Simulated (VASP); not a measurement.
Here is the system:

```
Co
1.0
    2.46636     0.00000     0.00000
   -1.23318     2.13593     0.00000
    0.00000     0.00000     8.07448
Co
4
Direct
  0.00000   0.00000   0.00000
  0.00000   0.00000   0.50000
  0.33333   0.66667   0.25000
  0.66667   0.33333   0.75000
```

Level of theory: PBE GGA, VASP's PBE PAW potentials (set 64) (plane waves; VASP). Settings: 300 eV cut-off, 14×14×4 Γ-centred mesh, Fermi-Dirac smearing of 0.10 eV, potentials Co.

At this cut-off the stress carries a Pulay error, which pulls relaxed volumes low. The run has a spin-polarised start.

Task: The ions, cell shape and volume are relaxed. Which structure does the run end with?

Result: 
```
Co
1.0
    2.48849     0.00000     0.00000
   -1.24425     2.15510     0.00000
    0.00000     0.00000     8.07636
Co
4
Direct
  0.00000   0.00000   0.00000
  0.00000   0.00000   0.50000
  0.33333   0.66667   0.25000
  0.66667   0.33333   0.75000
```
Space group P6_3/mmc (194), at a tolerance of 0.03 Å. The cell ends with 6.47 μB, on the sites 1.63 1.63 1.65 1.65 μB.

Task: How do energy and volume change from the first to the last step?

Result: The energy (σ→0) changes by -2.8 meV/atom and the volume by +1.8 %, in 4 ionic steps.

The structure comes from a computed database's Co entry; how it stands against other phases isn't given here. This run relaxes it. Symmetry was kept, so distortions that lower it aren't found. The run is one of a series of settings (EDIFFG = -0.01, IBRION = 2, ISIF = 3, NSW = 50 against the base run), some of them coarse on purpose.
